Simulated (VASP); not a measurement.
# LuAlAs2 (P1) in VASP: notebook, part 2 of 2

VASP 6.6.1. Earlier steps stand in the parts before.

**3. Single point, PBE**

This run uses another cell than the first one, of 21.57 Å³/atom.

INCAR

```
ALGO = Normal ; EDIFF = 1E-6
ENCUT = 520 ; GGA = PE
ISIF = 2 ; ISMEAR = -1
LASPH = True ; LCHARG = True
LELF = True ; LREAL = Auto
LVHAR = True ; LWAVE = False
NBANDS = 90 ; NELM = 100
PREC = Accurate ; SIGMA = 0.086
```

KPOINTS

```
k-points
0
Gamma
  2 2 2
```

POSCAR

```
LuAlAs2
1.0
    7.8123900000      0.0000000000      0.0000000000
    0.0000000000      7.8123900000      0.0000000000
    0.0000000000      0.0000000000      5.6537110000
Al As Lu
4 8 4
Direct
   -0.0167142193     -0.0177800903      0.0348125329
    0.0180910067      0.4971506799      0.0106706905
    0.4367988541     -0.0217940989     -0.0096669250
    0.5262813300      0.5212005545     -0.0122705246
   -0.0254139898      0.0059406916      0.4951933341
    0.2650886604      0.2416341222      0.0168220484
   -0.0136278399      0.4877480515      0.5413557573
    0.2381072886      0.7485041069     -0.0050402293
    0.4815900128     -0.0131292729      0.5245906627
    0.7362335982      0.2785069614      0.0041068601
    0.4863809922      0.5111497250      0.5195099290
    0.7481928066      0.7678268750     -0.0089106076
    0.2476292146      0.2507217382      0.4850286829
    0.2513244986      0.7480695408      0.4962678496
    0.7570114907      0.2636861447      0.5055571464
    0.7551320403      0.7415697373      0.5038269554
```

Potentials or basis: VASP PAW PBE potentials, release 64 (Al, As, Lu).

The run is started by

```
$ cat potpaw_PBE.64/Al/POTCAR potpaw_PBE.64/As/POTCAR potpaw_PBE.64/Lu/POTCAR > POTCAR
$ mpirun -np 1 vasp_std > vasp.out
```

OUTCAR:

```text
EDIFF = 1E-6
   ENCUT = 520
   GGA = PE
   ISIF = 2
   ISMEAR = -1
   LASPH = True
   LREAL = Auto
   NELM = 100
   PREC = Accurate

 ion  position               nearest neighbor table
   1  0.983  0.982  0.035-  12 2.50   5 2.61   8 2.71   6 2.99  10 3.02   5 3.06
   2  0.018  0.497  0.011-   8 2.61   7 2.67   6 2.78  10 2.79  12 2.99   7 3.01
   3  0.437  0.978  0.990-   8 2.37   6 2.46   9 2.66  12 2.94   9 3.04
   4  0.526  0.521  0.988-  10 2.51  12 2.59  11 2.67   8 2.87   6 2.99  11 3.02
   5  0.975  0.006  0.495-   1 2.61  15 2.64  16 2.68  13 2.87  14 2.96   1 3.06
   6  0.265  0.242  0.017-   3 2.46  13 2.65   2 2.78   4 2.99   1 2.99  13 3.01
   7  0.986  0.488  0.541-  15 2.51   2 2.67  16 2.69  13 2.77  14 2.91   2 3.01
   8  0.238  0.749  0.995-   3 2.37   2 2.61   1 2.71  14 2.82  14 2.84   4 2.87
   9  0.482  0.987  0.525-  14 2.60   3 2.66  13 2.76  16 2.87   3 3.04  15 3.05
  10  0.736  0.279  0.004-   4 2.51   2 2.79  15 2.83  15 2.84   1 3.02
  11  0.486  0.511  0.520-  14 2.61   4 2.67  13 2.77  16 2.77  15 2.87   4 3.02
  12  0.748  0.768  0.991-   1 2.50   4 2.59  16 2.76  16 2.91   3 2.94   2 2.99
  13  0.248  0.251  0.485-   6 2.65   9 2.76  11 2.77   7 2.77   5 2.87   6 3.01
  14  0.251  0.748  0.496-   9 2.60  11 2.61   8 2.82   8 2.84   7 2.91   5 2.96
  15  0.757  0.264  0.506-   7 2.51   5 2.64  10 2.83  10 2.84  11 2.87   9 3.05  16 3.73
  16  0.755  0.742  0.504-   5 2.68   7 2.69  12 2.76  11 2.77   9 2.87  12 2.91  15 3.73

  LATTYP: Found a simple tetragonal cell.
 ALAT       =     7.8123900000
 C/A-ratio  =     0.7236851975

  Lattice vectors:

 A1 = (   7.8123900000,   0.0000000000,   0.0000000000)
 A2 = (   0.0000000000,   7.8123900000,   0.0000000000)
 A3 = (   0.0000000000,   0.0000000000,   5.6537110000)

Analysis of symmetry for initial positions (statically):
=====================================================================
 Subroutine PRICEL returns:
 Original cell was already a primitive cell.

 Routine SETGRP: Setting up the symmetry group for a
 simple tetragonal supercell.

 Subroutine GETGRP returns: Found  1 space group operations
 (whereof  1 operations were pure point group operations)
 out of a pool of 16 trial point group operations.

The static configuration has the point symmetry C_1 .

Analysis of symmetry for dynamics (positions and initial velocities):
=====================================================================
 Subroutine PRICEL returns:
 Original cell was already a primitive cell.

 Routine SETGRP: Setting up the symmetry group for a
 simple tetragonal supercell.

 Subroutine GETGRP returns: Found  1 space group operations
 (whereof  1 operations were pure point group operations)
 out of a pool of 16 trial point group operations.

The dynamic configuration has the point symmetry C_1 .

 Subroutine INISYM returns: Found  1 space group operations
 (whereof  1 operations are pure point group operations),
 and found     1 'primitive' translations

----------------------------------------------------------------------------------------

                                     Primitive cell

  volume of cell :     345.0654

  direct lattice vectors                    reciprocal lattice vectors
     7.812390000  0.000000000  0.000000000     0.128001802  0.000000000  0.000000000
     0.000000000  7.812390000  0.000000000     0.000000000  0.128001802  0.000000000
     0.000000000  0.000000000  5.653711000     0.000000000  0.000000000  0.176874976

  length of vectors
     7.812390000  7.812390000  5.653711000     0.128001802  0.128001802  0.176874976

  position of ions in fractional coordinates (direct lattice)
     0.983285781  0.982219910  0.034812533
[... 74 lines left out ...]
   dimension x,y,z NGX =    60 NGY =   60 NGZ =   42
   dimension x,y,z NGXF=   120 NGYF=  120 NGZF=   84
   ions per type =               4   8   4
   NGX,Y,Z   is equivalent  to a cutoff of  12.77, 12.77, 12.35 a.u.
   NGXF,Y,Z  is equivalent  to a cutoff of  25.54, 25.54, 24.70 a.u.
 SYSTEM =  unknown system
   PREC   = accura    normal or accurate (medium, high low for compatibility)
   ISTART =      0    job   : 0-new  1-cont  2-samecut
   ICHARG =      2    charge: 1-file 2-atom 10-const
   ISPIN  =      1    spin polarized calculation?
   LNONCOLLINEAR =      F non collinear calculations
   LSORBIT =      F    spin-orbit coupling
   LASPH  =      T    aspherical Exc in radial PAW
   ENCUT  =  520.0 eV  38.22 Ry    6.18 a.u.  14.53 14.53 10.51*2*pi/ulx,y,z
   NELM   =    100;   NELMIN=  2; NELMDL= -5     # of ELM steps
   EDIFF  = 0.1E-05   stopping-criterion for ELM
   LREAL  =      T    real-space projection
   EDIFFG = 0.1E-04   stopping-criterion for IOM
   NSW    =      0    number of steps for IOM
   IBRION =     -1    ionic relax: 0-MD 1-quasi-New 2-CG
   NFREE  =      0    steps in history (QN), initial steepest desc. (CG)
   ISIF   =      2    stress and relaxation
   ISYM   =      2    0-nonsym 1-usesym 2-fastsym
   POTIM  = 0.5000    time-step for ionic-motion
   TEBEG  =    0.0;   TEEND  =   0.0 temperature during run
   PSTRESS=    0.0 pullay stress
   NELECT =     152.0000    total number of electrons
   NUPDOWN=      -1.0000    fix difference up-down
   EMIN   =  10.00;   EMAX   =-10.00  energy-range for DOS
   EFERMI =   0.00;   METHOD = LEGACY
   ISMEAR =    -1;   SIGMA  =   0.09  broadening in eV -4-tet -1-fermi 0-gaus
   EFERMI_NEDOS =   21; number of points for ismear=-14 and -15
   IALGO  =     38    algorithm
   IMIX   =      4    mixing-type and parameters
     AMIX     =   0.40;   BMIX     =  1.00
     AMIX_MAG =   1.60;   BMIX_MAG =  1.00
  volume/ion in A,a.u.               =      21.57       145.54
  Fermi-wavevector in a.u.,A,eV,Ry     =   1.245629  2.353898 21.110702  1.551593
  Thomas-Fermi vector in A             =   2.379843
   LORBIT       =      0    0 simple, 1 ext, 2 COOP (PROOUT), +10 PAW based schemes
   GGA     = PE    functional components
   LHFCALC =     F    Hartree Fock is set to
   AEXX    =    0.0000 exact exchange contribution
   IVDW    =     0    specifies the selected vdW correction
   LEPSILON=     F    determine dielectric tensor
   LRPA    =     F    only Hartree local field effects (RPA)
 non-spin polarized calculation
  energy-cutoff  :      520.00
  volume of cell :      345.07
 maximum number of plane-waves:      9342
 NGX is ok and might be reduce to    60
   NGX = 29   NGY = 29   NGZ = 21

 number of electron     151.9999977 magnetization

 Free energy of the ion-electron system (eV)
  ---------------------------------------------------
  ext. energy  EPLUGINS =         0.00000000
  ---------------------------------------------------
  free energy    TOTEN  =       -79.61360386 eV

  energy without entropy =      -79.52763631  energy(sigma->0) =      -79.57062008

 E-fermi :   4.4846     XC(G=0): -10.2949

 val. band max:        4.4164786550   @ k =   0.0000   0.0000   0.0000
 cond. band min:       4.5183507574   @ k =   0.5000   0.0000   0.0000
 fundamental gap:      0.1018721024
 Fermi energy:         4.4846368552

 k-point     1 :       0.0000    0.0000    0.0000
  band No.  band energies     occupation
      1     -51.5090      2.00000
      2     -51.5065      2.00000
      3     -51.5011      2.00000
      4     -51.3736      2.00000
      5     -22.2839      2.00000
      6     -22.2750      2.00000
[... 717 lines left out ...]
     87       7.8799      0.00000
     88       7.9013      0.00000
 [bands above 88 left out]

------------------------ aborting loop because EDIFF is reached ----------------------------------------

  FORCE on cell =-STRESS in cart. coord.  units (eV):
  Direction    XX          YY          ZZ          XY          YZ          ZX
  --------------------------------------------------------------------------------------
  -------------------------------------------------------------------------------------
  Total        8.5155792     12.3253587      0.0092108      3.0103084      0.2793783      0.3657228
  in kB       39.5387870     57.2280190      0.0427667     13.9771989      1.2971848      1.6980920
  external PRESSURE =      32.2698576 kB  Pullay stress =       0.0000000 kB

 VOLUME and BASIS-vectors are now :
 -----------------------------------------------------------------------------
  energy-cutoff  :      520.00
  volume of cell :      345.07
      direct lattice vectors                 reciprocal lattice vectors
     7.812390000  0.000000000  0.000000000     0.128001802  0.000000000  0.000000000
     0.000000000  7.812390000  0.000000000     0.000000000  0.128001802  0.000000000
     0.000000000  0.000000000  5.653711000     0.000000000  0.000000000  0.176874976

 POSITION                                       TOTAL-FORCE (eV/Angst)
 -----------------------------------------------------------------------------------
      7.68181      7.67349      0.19682         0.353636      0.436724      0.047404
      0.14133      3.88394      0.06033        -0.550960     -0.282705      0.046424
      3.41244      7.64213      5.59906         1.317689      0.399993     -0.080993
      4.11151      4.07182      5.58434        -0.253667     -0.132930     -0.037745
      7.61385      0.04641      2.79968         1.304504     -0.369345      0.064663
      2.07098      1.88774      0.09511        -0.496628      0.526960     -1.094956
[... 8 lines left out ...]
      5.91407      2.06002      2.85827        -2.233274     -1.341031     -0.267950
      5.89939      5.79343      2.84849        -0.747650      0.377331     -0.566436
 -----------------------------------------------------------------------------------
    total drift:                               -0.000157      0.011063     -0.023245

  FREE ENERGIE OF THE ION-ELECTRON SYSTEM (eV)
  ---------------------------------------------------
  free  energy   TOTEN  =       -79.6136038576 eV

  energy  without entropy=      -79.5276363107  energy(sigma->0) =      -79.57062008
```

It took 6 min on 1 thread of Intel Xeon Platinum 8488C (Sapphire Rapids), shared host; peak memory 0.47 GiB.

Results:

```
Free energy            : -79.6136 eV
Pressure               : 3.2 GPa
Largest force          : 2.619 eV/Å
Band gap on the k mesh : 0.10 eV (least direct gap 0.27 eV)
```

Forces in eV/Å, atoms in the order of the input:
```
Al   0.354  0.437  0.047
Al  -0.551 -0.283  0.046
Al   1.318  0.400 -0.081
Al  -0.254 -0.133 -0.038
As   1.305 -0.369  0.065
As  -0.497  0.527 -1.095
As   1.865  1.470 -0.065
As  -0.833 -0.864  0.295
As   1.206  1.103  0.030
As   0.378 -0.114  0.299
As   0.588 -0.957 -0.125
As  -0.446  0.010  0.536
Lu  -0.092 -0.304  1.093
Lu  -1.360  0.042 -0.175
Lu  -2.233 -1.341 -0.268
Lu  -0.748  0.377 -0.566
```

Stress tensor (GPa, compression positive):
```
3.95 1.40 0.17
1.40 5.72 0.13
0.17 0.13 0.00
```

Caveat: the k points lie up to 0.56 Å⁻¹ apart; the atoms stand as in a frame of molecular dynamics; semilocal functionals underestimate gaps, and a narrow one can read as zero; spin-orbit coupling is left out, which moves the levels of the heavy elements; forces of over 1 eV/Å act on the atoms, so gaps and moduli don't describe the material at rest. A k mesh can miss the band edges.
